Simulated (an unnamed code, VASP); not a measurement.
**BW16 (B/W(110)): VASP beside the unnamed code**

Wanted: the spread between two codes on one cell, functional and k mesh. The cell is taken from a series of runs on this material, whose earlier steps may have relaxed, scaled, displaced or heated it; both programs get it as it stands.

Program: the unnamed code. Level of theory: plane waves, with VASP 6.6.1 beside it; single point at PBE. Results are calculated unless marked as measured.

### 1. Set-up

The cell holds 17 atoms: 16 W and 1 B. Its edges and angles: a = 5.473 Å, b = 5.473 Å, c = 26.603 Å, α = 90.0°, β = 90.0°, γ = 70.5°. Vacuum lies along c.

### 2. VASP: single point, PBE

With cell and atoms fixed, the geometry can't cause a difference; cores, projectors, grids and the points listed under the comparison can.

Lines of VASP's logs that name or quote its potential files are left out.

Contents of INCAR:

```
SYSTEM = BW16
PREC = Accurate
ENCUT = 520
EDIFF = 1E-06
NELM = 120
ISMEAR = -1
SIGMA = 0.1
LREAL = .FALSE.
ALGO = Normal
GGA = PE
NBANDS = 66
LASPH = .TRUE.
LORBIT = 11
LWAVE = .FALSE.
LCHARG = .FALSE.
ISIF = 2
LDIPOL = .TRUE.
IDIPOL = 3
DIPOL = 0.5 0.5 0.473
LVHAR = .TRUE.
GGA_COMPAT = .FALSE.
NELMDL = -8
KPAR = 4
```

Contents of POSCAR:

```
BW16
1.0
    4.4689148570     -3.1600000000      0.0000000000
    4.4689148570      3.1600000000      0.0000000000
    0.0000000000      0.0000000000     26.6034923763
W B
16 1
Direct
    0.0000000000      0.0000000000      0.3383014483
    0.2500000000      0.2500000000      0.4222925799
    0.0028882308      0.9993849737      0.5052172728
    0.2611557388      0.2450019440      0.5860852855
    0.0000000000      0.5000000000      0.3383014483
    0.2500000000      0.7500000000      0.4222925799
    0.9971117692      0.5006150263      0.5052172728
    0.2462256762      0.7526970091      0.5861155099
    0.5000000000      0.0000000000      0.3383014483
    0.7500000000      0.2500000000      0.4222925799
    0.5059230246      0.9965450488      0.5045663152
    0.7388442612      0.2549980560      0.5860852855
    0.5000000000      0.5000000000      0.3383014483
    0.7500000000      0.7500000000      0.4222925799
    0.4940769754      0.5034549512      0.5045663152
    0.7537743238      0.7473029909      0.5861155099
    0.0000000000      0.2500000000      0.6415904424
```

Contents of KPOINTS:

```
Automatic mesh
0
Gamma
6 6 1
0 0 0
```

PAW data sets: W and B (PBE family, release 64).

Started as:

```console
mpirun -np 4 vasp_std
```

Numbers of over 12 decimals in the logs are rounded to 6 here.

Log:

```text
[banner, memory and clock lines left out]
running    4 mpi-ranks, on    1 nodes
 distrk:  each k-point on    1 cores,    4 groups
 distr:  one band on    1 cores,    1 groups

 POSCAR found type information on POSCAR W B
 POSCAR found :  2 types and      17 ions
|                                                                             |
|               ----> ADVICE to this user running VASP <----                  |
|                                                                             |
|     You have a (more or less) 'large supercell' and for larger cells it     |
|     might be more efficient to use real-space projection operators.         |
|     Therefore, try LREAL= Auto in the INCAR file.                           |
|     Mind: For very accurate calculation, you might also keep the            |
|     reciprocal projection scheme (i.e. LREAL=.FALSE.).                      |
|                                                                             |

 LDA part: xc-table for (Slater+PW92), standard interpolation
 POSCAR, INCAR and KPOINTS ok, starting setup
 FFT: planning ... GRIDC
 FFT: planning ... GRID_SOFT
 FFT: planning ... GRID
 WAVECAR not read
 entering main loop
       N       E                     dE             d eps       ncg     rms          rms(c)
DAV:   1     0.537735223888E+03    0.53774E+03   -0.36020E+04  2640   0.117E+03
DAV:   2    -0.137934710101E+03   -0.67567E+03   -0.63980E+03  3836   0.257E+02
DAV:   3    -0.210693396675E+03   -0.72759E+02   -0.69930E+02  3164   0.815E+01
DAV:   4    -0.215940545104E+03   -0.52471E+01   -0.51435E+01  4240   0.183E+01
DAV:   5    -0.216100256772E+03   -0.15971E+00   -0.15831E+00  4064   0.361E+00
DAV:   6    -0.216107085528E+03   -0.68288E-02   -0.67816E-02  4312   0.648E-01
DAV:   7    -0.216107407674E+03   -0.32215E-03   -0.31943E-03  4096   0.133E-01
DAV:   8    -0.216107435244E+03   -0.27570E-04   -0.27352E-04  4248   0.283E-02    0.783E+01
DAV:   9    -0.242437629688E+03   -0.26330E+02   -0.15497E+02  5008   0.416E+01    0.443E+01
DAV:  10    -0.834096751349E+03   -0.59166E+03   -0.73564E+03  5032   0.193E+02    0.865E+01
DAV:  11    -0.326515975964E+03    0.50758E+03   -0.15491E+03  4008   0.118E+02    0.414E+01
DAV:  12    -0.198402306065E+03    0.12811E+03   -0.52029E+02  4184   0.492E+01    0.210E+01
DAV:  13    -0.199303889833E+03   -0.90158E+00   -0.19494E+02  4232   0.308E+01    0.882E+00
DAV:  14    -0.203137532483E+03   -0.38336E+01   -0.43623E+01  4016   0.181E+01    0.987E+00
[...]
DAV:  49    -0.202350669453E+03    0.23107E-03   -0.22807E-04  4032   0.429E-02    0.181E-01
DAV:  50    -0.202350542901E+03    0.12655E-03   -0.15047E-04  4280   0.333E-02    0.113E-01
DAV:  51    -0.202350514443E+03    0.28458E-04   -0.24329E-05  4328   0.145E-02    0.863E-02
DAV:  52    -0.202350485881E+03    0.28562E-04   -0.55888E-05  3992   0.206E-02    0.454E-02
DAV:  53    -0.202350480398E+03    0.54826E-05   -0.16727E-05  4304   0.116E-02    0.290E-02
DAV:  54    -0.202350480376E+03    0.22359E-07   -0.16887E-05  4160   0.119E-02    0.997E-03
DAV:  55    -0.202350483796E+03   -0.34206E-05   -0.16669E-06  2160   0.494E-03    0.524E-03
DAV:  56    -0.202350484292E+03   -0.49576E-06   -0.24593E-07  1848   0.204E-03
   1 F= -.20235048E+03 E0= -.20217184E+03  d E =-.357290E+00
```

Hardware: 4 MPI ranks of Intel Xeon 6975P-C (Granite Rapids), shared host.

OUTCAR, selected parts (step 2):

```text
ion  position               nearest neighbor table
   1  0.000  0.000  0.338-   5 2.74   9 2.74   5 2.74   9 2.74   6 2.74  10 2.74  13 3.16  13 3.16
                             2 3.16  14 3.16
   2  0.250  0.250  0.422-  11 2.72   7 2.72  10 2.74   6 2.74   6 2.74  10 2.74   5 2.74   9 2.74
                            15 3.12   3 3.13  14 3.16  14 3.16  13 3.16   1 3.16
   3  0.003  0.999  0.505-   8 2.65  12 2.71   6 2.71  10 2.72  11 2.73   7 2.73   7 2.74  11 2.75
                            16 3.11   4 3.11  15 3.12   2 3.13  14 3.15  15 3.20
   4  0.261  0.245  0.586-  17 2.05  12 2.63  11 2.67   7 2.71   8 2.72   8 2.75  12 2.84  15 3.09
                             3 3.11  16 3.13  16 3.19
   5  0.000  0.500  0.338-   1 2.74  13 2.74   1 2.74  13 2.74   2 2.74  14 2.74   9 3.16   9 3.16
                             6 3.16  10 3.16
   6  0.250  0.750  0.422-  15 2.68   3 2.71  14 2.74   2 2.74   2 2.74  14 2.74   1 2.74  13 2.74
                            11 3.14   7 3.15  10 3.16  10 3.16   5 3.16   9 3.16
   7  0.997  0.501  0.505-  16 2.65   4 2.71  14 2.71   2 2.72  15 2.73   3 2.73   3 2.74  15 2.75
                             8 3.11  12 3.11  11 3.12  10 3.13   6 3.15  11 3.20
   8  0.246  0.753  0.586-   3 2.65  15 2.68  16 2.71   4 2.72   4 2.75  16 2.77   7 3.11  11 3.13
                            12 3.13  12 3.19
   9  0.500  0.000  0.338-   1 2.74  13 2.74  13 2.74   1 2.74   2 2.74  14 2.74   5 3.16   5 3.16
                             6 3.16  10 3.16
  10  0.750  0.250  0.422-  15 2.72   3 2.72  14 2.74   2 2.74  14 2.74   2 2.74   1 2.74  13 2.74
                            11 3.12   7 3.13   6 3.16   6 3.16   5 3.16   9 3.16
  11  0.506  0.997  0.505-   4 2.67  16 2.68  14 2.68   2 2.72  15 2.72   3 2.73   3 2.75  15 2.75
                            12 3.09   7 3.12  10 3.12   8 3.13   6 3.14   7 3.20
  12  0.739  0.255  0.586-  17 2.05   4 2.63  15 2.67   3 2.71  16 2.72  16 2.75   4 2.84  11 3.09
                             7 3.11   8 3.13   8 3.19
  13  0.500  0.500  0.338-   5 2.74   9 2.74   9 2.74   5 2.74   6 2.74  10 2.74   1 3.16   1 3.16
                             2 3.16  14 3.16
  14  0.750  0.750  0.422-  11 2.68   7 2.71  10 2.74   6 2.74  10 2.74   6 2.74   5 2.74   9 2.74
                            15 3.14   3 3.15   2 3.16   2 3.16  13 3.16   1 3.16
  15  0.494  0.503  0.505-  12 2.67   8 2.68   6 2.68  10 2.72  11 2.72   7 2.73   7 2.75  11 2.75
                             4 3.09   3 3.12   2 3.12  16 3.13  14 3.14   3 3.20
  16  0.754  0.747  0.586-   7 2.65  11 2.68   8 2.71  12 2.72  12 2.75   8 2.77   3 3.11  15 3.13
                             4 3.13   4 3.19
  17  0.000  0.250  0.642-   4 2.05  12 2.05

  LATTYP: Found a base centered orthorhombic cell.
 ALAT       =     6.3200000000
 B/A-ratio  =     1.4142135623
 C/A-ratio  =     4.2094133507

 Subroutine GETGRP returns: Found  2 space group operations
 (whereof  1 operations were pure point group operations)

The static configuration has the point symmetry C_1 .
 The point group associated with its full space group is C_2 .

 Found     20 irreducible k-points:

   k-points           NKPTS =     20   k-points in BZ     NKDIM =     20   number of bands    NBANDS=     66

   dimension x,y,z NGX =    42 NGY =   42 NGZ =  200
   dimension x,y,z NGXF=    84 NGYF=   84 NGZF=  400

   ENCUT  =  520.0 eV  38.22 Ry    6.18 a.u.  10.18 10.18 49.46*2*pi/ulx,y,z

   NELECT =      99.0000    total number of electrons

 k-points in reciprocal lattice and weights: Automatic mesh
   0.00000000  0.00000000  0.00000000       0.028
   0.16666667 -0.00000000  0.00000000       0.056
   0.00000000 -0.16666667  0.00000000       0.056
   0.33333333 -0.00000000  0.00000000       0.056
   0.00000000 -0.33333333  0.00000000       0.056
   0.50000000 -0.00000000  0.00000000       0.028
  -0.00000000  0.50000000  0.00000000       0.028
   0.16666667  0.16666667  0.00000000       0.056
   0.33333333  0.16666667  0.00000000       0.056
[...]
-0.33333333  0.33333333  0.00000000       0.056
   0.50000000  0.50000000  0.00000000       0.028

 dipolmoment           0.000000      0.000000      0.075410 electrons x Angstroem

 average (electrostatic) potential at core
       1 -46.2949       2 -46.3420       3 -46.2133       4 -45.7581       5 -46.2949
       6 -46.3308       7 -46.2133       8 -46.2789       9 -46.2906      10 -46.3420
      11 -46.2190      12 -45.7581      13 -46.2906      14 -46.3308      15 -46.2190
      16 -46.2789      17 -32.9215

 E-fermi :  -0.6146

 k-point     1 :       0.0000    0.0000    0.0000
  band No.  band energies     occupation
    ...
     41      -1.5139      1.99975
     42      -1.4557      1.99956
     43      -1.0835      1.98177
     44      -0.6977      1.39312
     45      -0.5696      0.77857
     46      -0.0903      0.01052
     47       0.0207      0.00348
     48       0.0825      0.00188
     49       0.1400      0.00106
     50       0.2122      0.00051
    ...

 k-point     2 :       0.1667   -0.0000    0.0000
  band No.  band energies     occupation
    ...
     42      -1.4063      1.99927
     43      -1.2074      1.99469
     44      -1.0792      1.98098
     45      -0.6556      1.20241
     46      -0.5558      0.71402
     47      -0.4800      0.41294
     48      -0.4378      0.29164
     49      -0.3002      0.08269
     50      -0.1322      0.01594
     51       0.3245      0.00017
    ...

 k-point     3 :       0.0000   -0.1667    0.0000
  band No.  band energies     occupation
    ...
     42      -1.4512      1.99953
     43      -1.2449      1.99635
     44      -1.0648      1.97807
     45      -0.8649      1.84871
     46      -0.5517      0.69554
     47      -0.4102      0.22944
     48      -0.3745      0.16618
     49      -0.3314      0.11126
     50      -0.1351      0.01640
     51       0.3600      0.00012
    ...

  Total       -2.5592310    -11.6473928      5.6131810     -3.8959854      0.0000000      0.0000000
  in kB       -5.4571044    -24.8359910     11.9691089     -8.3074952      0.0000000      0.0000000
  external PRESSURE =      -6.1079955 kB  Pullay stress =       0.0000000 kB

  energy-cutoff  :      520.00
  volume of cell :      751.38
      direct lattice vectors                 reciprocal lattice vectors
     4.468914857 -3.160000000  0.000000000     0.111883984 -0.158227848  0.000000000
     4.468914857  3.160000000  0.000000000     0.111883984  0.158227848  0.000000000
     0.000000000  0.000000000 26.603492376     0.000000000  0.000000000  0.037589050

 POSITION                                       TOTAL-FORCE (eV/Angst)
 -----------------------------------------------------------------------------------
      0.00000      0.00000      9.00000        -0.007048      0.050878      0.470389
      2.23446      0.00000     11.23446        -0.015069     -0.005271     -1.045039
      4.47907      3.14893     13.44054         0.001915     -0.003300      0.006262
      2.26198     -0.05105     15.59192         0.139164     -0.083163      0.245754
      2.23446      1.58000      9.00000         0.007048     -0.050878      0.470389
      4.46891      1.58000     11.23446        -0.030137      0.020635     -0.990910
      6.69321     -1.56893     13.44054        -0.001915      0.003300      0.006262
      4.46410      1.60045     15.59272         0.001619     -0.010627      0.460964
      2.23446     -1.58000      9.00000        -0.028902      0.008934      0.506300
      4.46891     -1.58000     11.23446         0.015069      0.005271     -1.045039
      6.71440      1.55037     13.42323        -0.011733     -0.001098      0.014916
      4.44140     -1.52895     15.59192        -0.139164      0.083163      0.245754
      4.46891      0.00000      9.00000         0.028902     -0.008934      0.506300
      6.70337      0.00000     11.23446         0.030137     -0.020635     -0.990910
      4.45789      0.02963     13.42323         0.011733      0.001098      0.014916
      6.70819     -0.02045     15.59272        -0.001619      0.010627      0.460964
      1.11723      0.79000     17.06855         0.000000      0.000000      0.662729
 -----------------------------------------------------------------------------------
    total drift:                               -0.000000      0.000000      0.000669

  FREE ENERGIE OF THE ION-ELECTRON SYSTEM (eV)
  ---------------------------------------------------
  free  energy   TOTEN  =      -202.3504842920 eV

  energy  without entropy=     -201.9931947800  energy(sigma->0) =     -202.17183954

 vacuum level on the upper side and lower side of the slab         4.753         4.270

 total charge
# of ion       s       p       d       tot
------------------------------------------
    1        0.677   0.534   4.034   5.244
    2        0.683   0.709   4.197   5.589
    3        0.691   0.724   4.249   5.665
    4        0.714   0.689   4.255   5.658
    5        0.677   0.534   4.034   5.244
    6        0.685   0.713   4.209   5.607
    7        0.691   0.724   4.249   5.665
    8        0.675   0.555   4.078   5.308
    9        0.677   0.533   4.035   5.245
   10        0.683   0.709   4.197   5.589
   11        0.697   0.731   4.249   5.677
   12        0.714   0.689   4.255   5.658
   13        0.677   0.533   4.035   5.245
   14        0.685   0.713   4.209   5.607
   15        0.697   0.731   4.249   5.677
   16        0.675   0.555   4.078   5.308
   17        0.797   0.930   0.000   1.728
--------------------------------------------------
tot         11.794  11.309  66.611  89.715

[... 3 further parts left out ...]
```

[end of part 1 of 2]

[Lines on the potential files, build, host, timing and source positions are cut from VASP's logs without a mark.]

[Logs are printed without paths, hosts, clocks, repeated set-up lines and the standing remarks that a program may print on its own settings, such as how far it seeks lower states.]

[Hosts, paths, dates, database ids (printed as entryN), source tags and the programs' standing remarks are cut or masked in the printed files.]
